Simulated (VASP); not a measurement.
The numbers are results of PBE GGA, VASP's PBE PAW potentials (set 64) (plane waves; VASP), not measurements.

VASP input:

KPOINTS:
```
kpoints
0
Gamma
  6 6 6
0 0 0
```

**INCAR**
```
# general
SYSTEM  = InP
PREC    = Accurate
ENCUT   = 400
LREAL   = .False.
LASPH   = .True.

# electronic loop
EDIFF   = 1E-6
NELM    = 100
ALGO    = Normal
LMAXMIX = 4

# smearing
ISMEAR  = 0
SIGMA   = 0.05

# functional
GGA     = PE

# ions
IBRION  = 2
NSW     = 40
ISIF    = 2
EDIFFG  = -0.01

# output
LWAVE   = .False.
LCHARG  = .False.
```

**POSCAR**
```
InP
1.0
  0.0000000000   2.9937000000   2.9937000000
  2.9937000000   0.0000000000   2.9937000000
  2.9937000000   2.9937000000   0.0000000000
In P
1 1
Cart
  0.1199999998   0.0499999999  -0.0000000000
  1.4968500000   1.4968500000   1.4968500000
```

POTCAR, in this order: In_d P (PBE.64 set). Program: vasp_std.

What VASP printed:

OUTCAR:
```
 ion  position               nearest neighbor table
   1  0.988  0.012  0.028-   2 2.50   2 2.56   2 2.64   2 2.69
   2  0.250  0.250  0.250-   1 2.50   1 2.56   1 2.64   1 2.69
  LATTYP: Found a face centered cubic cell.
 ALAT       =     5.9874000000
 Subroutine PRICEL returns:
 Original cell was already a primitive cell.
 Subroutine GETGRP returns: Found  1 space group operations
The static configuration has the point symmetry C_1 .
The dynamic configuration has the point symmetry C_1 .
 Subroutine INISYM returns: Found  1 space group operations
 Subroutine IBZKPT returns following result:
 Found    112 irreducible k-points:

 Following reciprocal coordinates:
            Coordinates               Weight
  0.000000  0.000000  0.000000      1.000000
  0.166667  0.000000  0.000000      2.000000
  0.000000  0.166667  0.000000      2.000000
  0.000000  0.000000  0.166667      2.000000
  0.166667  0.166667  0.166667      2.000000
  0.333333  0.000000  0.000000      2.000000
  0.000000  0.333333  0.000000      2.000000
  0.000000  0.000000  0.333333      2.000000
  0.333333  0.333333  0.333333      2.000000
...
```

### OSZICAR
```
       N       E                     dE             d eps       ncg     rms          rms(c)
DAV:   1     0.101785502316E+03    0.10179E+03   -0.73941E+03  2922   0.129E+03
DAV:   2    -0.117799883727E+01   -0.10296E+03   -0.99739E+02  3062   0.295E+02
DAV:   3    -0.854419304734E+01   -0.73662E+01   -0.73145E+01  3795   0.858E+01
DAV:   4    -0.873686295929E+01   -0.19267E+00   -0.19255E+00  3422   0.157E+01
DAV:   5    -0.874579172849E+01   -0.89288E-02   -0.89284E-02  4344   0.290E+00    0.522E+00
DAV:   6    -0.835626986209E+01    0.38952E+00   -0.77746E-01  4284   0.151E+01    0.320E+00
DAV:   7    -0.833349913493E+01    0.22771E-01   -0.18758E-01  3873   0.358E+00    0.119E+00
DAV:   8    -0.833400964537E+01   -0.51051E-03   -0.15583E-02  3661   0.177E+00    0.335E-01
DAV:   9    -0.833481598412E+01   -0.80634E-03   -0.23895E-03  3670   0.694E-01    0.190E-01
DAV:  10    -0.833485946197E+01   -0.43478E-04   -0.20808E-04  3649   0.128E-01    0.129E-01
DAV:  11    -0.833492040666E+01   -0.60945E-04   -0.50422E-05  3317   0.531E-02    0.426E-02
DAV:  12    -0.833493502849E+01   -0.14622E-04   -0.41718E-05  3409   0.108E-01    0.188E-02
DAV:  13    -0.833493531729E+01   -0.28879E-06   -0.21234E-06  3159   0.144E-02
   1 F= -.83349353E+01 E0= -.83349272E+01  d E =-.833494E+01
       N       E                     dE             d eps       ncg     rms          rms(c)
DAV:   1    -0.834792031928E+01   -0.12985E-01   -0.11422E+01  3497   0.254E+01    0.111E+00
DAV:   2    -0.838708427923E+01   -0.39164E-01   -0.40496E-01  4183   0.637E+00    0.383E-01
DAV:   3    -0.838681137732E+01    0.27290E-03   -0.34502E-03  3811   0.788E-01    0.296E-01
DAV:   4    -0.838670185775E+01    0.10952E-03   -0.82830E-04  3809   0.440E-01    0.123E-01
DAV:   5    -0.838672757625E+01   -0.25719E-04   -0.13521E-04  3307   0.105E-01    0.374E-02
DAV:   6    -0.838673037720E+01   -0.28009E-05   -0.95356E-06  3682   0.448E-02    0.153E-02
DAV:   7    -0.838673031627E+01    0.60924E-07   -0.12683E-06  1951   0.160E-02
   2 F= -.83867303E+01 E0= -.83867303E+01  d E =-.517950E-01
       N       E                     dE             d eps       ncg     rms          rms(c)
DAV:   1    -0.838539925365E+01    0.13311E-02   -0.24380E+00  3457   0.113E+01    0.444E-01
DAV:   2    -0.839249449433E+01   -0.70952E-02   -0.73955E-02  4273   0.300E+00    0.144E-01
DAV:   3    -0.839243210992E+01    0.62384E-04   -0.62910E-04  3824   0.343E-01    0.112E-01
DAV:   4    -0.839241109677E+01    0.21013E-04   -0.16058E-04  3729   0.194E-01    0.478E-02
DAV:   5    -0.839241654255E+01   -0.54458E-05   -0.27626E-05  3242   0.476E-02    0.163E-02
DAV:   6    -0.839241712729E+01   -0.58475E-06   -0.13234E-06  2311   0.172E-02
   3 F= -.83924171E+01 E0= -.83924171E+01  d E =-.574818E-01
       N       E                     dE             d eps       ncg     rms          rms(c)
DAV:   1    -0.839279598620E+01   -0.37944E-03   -0.25877E-01  3477   0.362E+00    0.132E-01
DAV:   2    -0.839344900739E+01   -0.65302E-03   -0.67417E-03  4208   0.884E-01    0.373E-02
DAV:   3    -0.839344626828E+01    0.27391E-05   -0.55166E-05  4104   0.850E-02    0.311E-02
DAV:   4    -0.839344528727E+01    0.98101E-06   -0.11874E-05  3607   0.425E-02    0.119E-02
DAV:   5    -0.839344581069E+01   -0.52342E-06   -0.25385E-06  2769   0.138E-02
   4 F= -.83934458E+01 E0= -.83934458E+01  d E =-.102868E-02
       N       E                     dE             d eps       ncg     rms          rms(c)
DAV:   1    -0.839344269092E+01    0.25963E-05   -0.30810E-02  3492   0.125E+00    0.455E-02
DAV:   2    -0.839351802755E+01   -0.75337E-04   -0.77430E-04  4180   0.292E-01    0.121E-02
DAV:   3    -0.839351790199E+01    0.12556E-06   -0.59231E-06  3766   0.245E-02
   5 F= -.83935179E+01 E0= -.83935179E+01  d E =-.110077E-02
       N       E                     dE             d eps       ncg     rms          rms(c)
DAV:   1    -0.839351690062E+01    0.11269E-05   -0.18884E-04  3337   0.994E-02    0.617E-03
DAV:   2    -0.839351752957E+01   -0.62895E-06   -0.59929E-06  3067   0.274E-02
   6 F= -.83935175E+01 E0= -.83935175E+01  d E =-.110040E-02
       N       E                     dE             d eps       ncg     rms          rms(c)
DAV:   1    -0.839352249093E+01   -0.55903E-05   -0.39117E-03  3447   0.445E-01    0.159E-02
DAV:   2    -0.839353192934E+01   -0.94384E-05   -0.97076E-05  4145   0.103E-01    0.422E-03
DAV:   3    -0.839353192111E+01    0.82291E-08   -0.82673E-07  2574   0.928E-03
   7 F= -.83935319E+01 E0= -.83935319E+01  d E =-.143915E-04
```

File OUTCAR:
```
------------------------ aborting loop because EDIFF is reached ----------------------------------------
  FORCE on cell =-STRESS in cart. coord.  units (eV):
  Direction    XX          YY          ZZ          XY          YZ          ZX
  --------------------------------------------------------------------------------------
  Total       -0.2950055     -0.2948038     -0.2950479     -0.0028678     -0.0031421     -0.0011130
  in kB       -8.8081750     -8.8021522     -8.8094396     -0.0856265     -0.0938159     -0.0332303
  external PRESSURE =      -8.8065889 kB  Pullay stress =       0.0000000 kB
  volume of cell :       53.66
      direct lattice vectors                 reciprocal lattice vectors
     0.000000000  2.993700000  2.993700000    -0.167017403  0.167017403  0.167017403
     2.993700000  0.000000000  2.993700000     0.167017403 -0.167017403  0.167017403
     2.993700000  2.993700000  0.000000000     0.167017403  0.167017403 -0.167017403
  FREE ENERGIE OF THE ION-ELECTRON SYSTEM (eV)
  ---------------------------------------------------
  free  energy   TOTEN  =        -8.3935319211 eV

  energy  without entropy=       -8.3935319200  energy(sigma->0) =       -8.39353192

 reached required accuracy - stopping structural energy minimisation
```
(Selected blocks of OUTCAR.)

### CONTCAR
```
InP
   1.00000000000000
     0.0000000000000000    2.9937000000000000    2.9937000000000000
     2.9937000000000000    0.0000000000000000    2.9937000000000000
     2.9937000000000000    2.9937000000000000    0.0000000000000000
  In              P
     1     1
Direct
     0.9941334120956244    0.0057893766919047    0.0141978300886285
     0.2441753697043762    0.2559018415080946    0.2641951284113711
```

The compound is InP in the zinc blende structure. In the starting cell atoms are displaced from their ideal sites. This run relaxes the ions in a fixed cell.
